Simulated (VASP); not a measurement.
Computed with PBE GGA, VASP's PBE PAW potentials (set 64) (plane waves; VASP).

VASP input:

**INCAR**
```
SYSTEM = K2S
PREC = Accurate
ENCUT = 480
EDIFF = 1E-7
NELM = 100
ALGO = Normal
LREAL = .FALSE.
LASPH = .TRUE.
ISMEAR = 0
SIGMA = 0.05
GGA = PE
LWAVE = .FALSE.
LCHARG = .FALSE.
ISIF = 2
```

File POSCAR:
```
K2S
1
    0.0000000000     3.7297298228     3.7483784719
    3.7297298228     0.0000000000     3.7483784719
    3.7297298228     3.7297298228     0.0000000000
K S
2 1
Direct
  0.2500000000   0.2500000000   0.2500000000
  0.7500000000   0.7500000000   0.7500000000
  0.0000000000   0.0000000000   1.0000000000
```

File KPOINTS:
```
Automatic
0
Gamma
  6 6 6
```

POTCAR, in this order: K_sv S (PBE.64 set). Program: vasp_std.

The resulting files:

**OSZICAR**
```
       N       E                     dE             d eps       ncg     rms          rms(c)
DAV:   1     0.150603488407E+03    0.15060E+03   -0.10708E+04   960   0.121E+03
DAV:   2     0.146174018106E+01   -0.14914E+03   -0.14704E+03  1112   0.329E+02
DAV:   3    -0.105869920560E+02   -0.12049E+02   -0.11994E+02  1824   0.731E+01
DAV:   4    -0.108625573786E+02   -0.27557E+00   -0.27551E+00  1336   0.102E+01
DAV:   5    -0.108742299219E+02   -0.11673E-01   -0.11672E-01  1600   0.137E+00    0.515E+00
DAV:   6    -0.948324512043E+01    0.13910E+01   -0.42618E+00  1192   0.865E+00    0.452E+00
DAV:   7    -0.940316839107E+01    0.80077E-01   -0.11099E+00  1216   0.384E+00    0.359E+00
DAV:   8    -0.942131750661E+01   -0.18149E-01   -0.24320E-01  1064   0.211E+00    0.572E-01
DAV:   9    -0.941467964265E+01    0.66379E-02   -0.72308E-02  1280   0.911E-01    0.524E-01
DAV:  10    -0.942002977628E+01   -0.53501E-02   -0.77222E-03  1024   0.406E-01    0.111E-01
DAV:  11    -0.942034255474E+01   -0.31278E-03   -0.26245E-03  1256   0.181E-01    0.392E-02
DAV:  12    -0.942061503374E+01   -0.27248E-03   -0.10365E-03  1008   0.119E-01    0.570E-02
DAV:  13    -0.942060391503E+01    0.11119E-04   -0.10397E-04  1480   0.334E-02    0.214E-02
DAV:  14    -0.942060291162E+01    0.10034E-05   -0.11593E-05  1128   0.114E-02    0.417E-03
DAV:  15    -0.942060303778E+01   -0.12616E-06   -0.42110E-07   968   0.392E-03    0.246E-03
DAV:  16    -0.942060320062E+01   -0.16284E-06   -0.21745E-07   848   0.221E-03    0.985E-04
DAV:  17    -0.942060321993E+01   -0.19315E-07   -0.34954E-08  1048   0.913E-04
   1 F= -.94206032E+01 E0= -.94206032E+01  d E =-.188747E-10
```

### OUTCAR
```
------------------------ aborting loop because EDIFF is reached ----------------------------------------
  FORCE on cell =-STRESS in cart. coord.  units (eV):
  Direction    XX          YY          ZZ          XY          YZ          ZX
  --------------------------------------------------------------------------------------
  Total        0.0004027      0.0004027     -0.0770640      0.0000000      0.0000000      0.0000000
  in kB        0.0061868      0.0061868     -1.1839509      0.0000000      0.0000000      0.0000000
  external PRESSURE =      -0.3905258 kB  Pullay stress =       0.0000000 kB
  volume of cell :      104.29
      direct lattice vectors                 reciprocal lattice vectors
     0.000000000  3.729729823  3.748378472    -0.134057968  0.134057968  0.133391013
     3.729729823  0.000000000  3.748378472     0.134057968 -0.134057968  0.133391013
     3.729729823  3.729729823  0.000000000     0.134057968  0.134057968 -0.133391013
  FREE ENERGIE OF THE ION-ELECTRON SYSTEM (eV)
  ---------------------------------------------------
  free  energy   TOTEN  =        -9.4206032199 eV

  energy  without entropy=       -9.4206032199  energy(sigma->0) =       -9.42060322
```
(Selected blocks of OUTCAR.)

The compound is K2S in the antifluorite structure. This cell was strained or had an atom moved on purpose.
